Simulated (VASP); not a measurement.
VASP runs on CsCaH3 (space group Pm-3m) share one base input (PBEsol GGA, plane waves, VASP's PBE PAW potentials (set 64)) and change the settings named in each case.

INCAR:
```
LCHARG=.FALSE.
PREC=Accurate
ISIF=2   # forces and stress, cell fixed
ENCUT=300   # plane-wave cut-off (eV)
ISMEAR=-1
LREAL=.FALSE.
EDIFF=1E-6
NELM=100   # most electronic steps
ALGO=Normal
SIGMA=0.01
LASPH=.TRUE.
LWAVE=.FALSE.
SYSTEM=CsCaH3
LMAXMIX=4   # l cut-off of mixed one-centre charges
GGA=PS   # PBEsol
```

File POSCAR:
```
CsCaH3
1
    4.6211900000     0.0000000000     0.0000000000
    0.0000000000     4.6211900000     0.0000000000
    0.0000000000     0.0000000000     4.6211900000
Cs Ca H
1 1 3
Direct
  0.0000000000   0.0000000000   0.0000000000
  0.5000000000   0.5000000000   0.5000000000
  0.5000000000   0.0000000000   0.5000000000
  0.0000000000   0.5000000000   0.5000000000
  0.5000000000   0.5000000000   0.0000000000
```

### KPOINTS
```
Automatic mesh
0
Gamma
6 6 6
0 0 0
```

POTCAR, in this order: Cs_sv Ca_sv H (PBE.64 set). Program: vasp_std.

| change | E(σ→0) (eV/atom) | pressure (GPa) |
|---|---|---|
| base run | -2.9964 | -1.83 |
| GGA removed, POTCAR Cs_sv Ca_sv H (LDA.64 set) | -3.1723 | -2.98 |
| GGA_COMPAT = .FALSE., LNONCOLLINEAR = .TRUE., LSORBIT = .TRUE., MAGMOM = 0.0 0.0 0.0 0.0 0.0 0.0 0.0 0.0 0.0 0.0 0.0 0.0 0.0 0.0 0.0, program vasp_ncl | -3.0298 | -1.85 |
| KPOINTS 3×3×3 Γ-centred mesh | -2.9974 | -1.87 |
 Energies of different potentials or functionals have different zeros.  Unless said otherwise, spin-orbit coupling is left out, though it shifts the bands of the heavy elements here. At 300 eV the pressure can carry a Pulay error.

Left out are runs that ran out of time, are held back, or changed the cell or the kind of run, fixed moments of cells without a moment, rows past the twelfth, gaps on odd meshes, pressures of charged cells and columns that move by less than the noise.

The structure comes from a computed database's CsCaH3 entry (Pm-3m); how it stands against other phases isn't given here. The cell was not relaxed at this level.
